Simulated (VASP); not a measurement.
Here is the system:

```
CELL_PARAMETERS angstrom
      0.00000     2.97797     2.97797
      2.97797     0.00000     2.97797
      2.97797     2.97797     0.00000
ATOMIC_POSITIONS crystal
  In 0.00000 0.00000 0.00000
  P  0.27518 0.22482 0.27518
```

Computed with PBE GGA, VASP's PBE PAW potentials (set 64) (plane waves; VASP). Run with 480 eV cut-off, 8×8×8 Γ-centred mesh, Gaussian smearing of 0.050 eV, potentials In_d P.

Unless said otherwise, spin-orbit coupling is left out, though it shifts the bands of the heavy elements here.

### Question
Estimate the energy per atom (σ→0), largest force, band gap (on the k-mesh) with the smallest direct gap where there is one.

### Answer

| Property | Value |
|---|---|
| band gap (on the k-mesh) | 0.23 eV |
| smallest direct gap (on the k-mesh) | 0.23 eV |
| energy per atom (σ→0) | -4.163 eV/atom |
| largest force | 1.065 eV/Å |

Total energies compare only between runs with the same potentials, cut-off and functional.

The compound is InP in the zinc blende structure. This cell was strained or had an atom moved on purpose.
